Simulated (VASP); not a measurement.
Input:

```
NaF6Sb
1.0
    0.00000     4.10773     4.10773
    4.10773     0.00000     4.10773
    4.10773     4.10773     0.00000
Na Sb F
1 1 6
Direct
  0.50000   0.50000   0.50000
  0.00000   0.00000   0.00000
  0.77128   0.77128   0.22872
  0.22872   0.22872   0.77128
  0.22872   0.77128   0.77128
  0.77128   0.22872   0.22872
  0.77128   0.22872   0.77128
  0.22872   0.77128   0.22872
```

The numbers are results of LDA (Ceperley-Alder, Perdew-Zunger), VASP's LDA PAW potentials (set 64) (plane waves; VASP 6.6.1), not measurements. Numerical set-up: 400 eV cut-off, 5×5×5 Γ-centred mesh, Fermi-Dirac smearing of 0.010 eV, potentials Na_pv Sb F.

At this cut-off the stress carries a Pulay error, which pulls relaxed volumes low. Unless said otherwise, spin-orbit coupling is left out, though it shifts the bands of the heavy elements here.

### Question
Predict the energy per atom (σ→0), pressure, largest force, band gap (on the k-mesh) with the smallest direct gap where there is one.

### Answer

```json
{
 "band gap (on the k-mesh)": "5.28 eV",
 "smallest direct gap (on the k-mesh)": "5.28 eV",
 "energy per atom (σ→0)": "-5.026 eV/atom",
 "pressure": "-6.79 GPa",
 "largest_force": "0.416 eV/Å"
}
```

Only differences to runs with the same potentials and settings are physical.

The structure comes from a computed database's NaSbF6 entry (Fm-3m); how it stands against other phases isn't given here. The cell was not relaxed at this level.
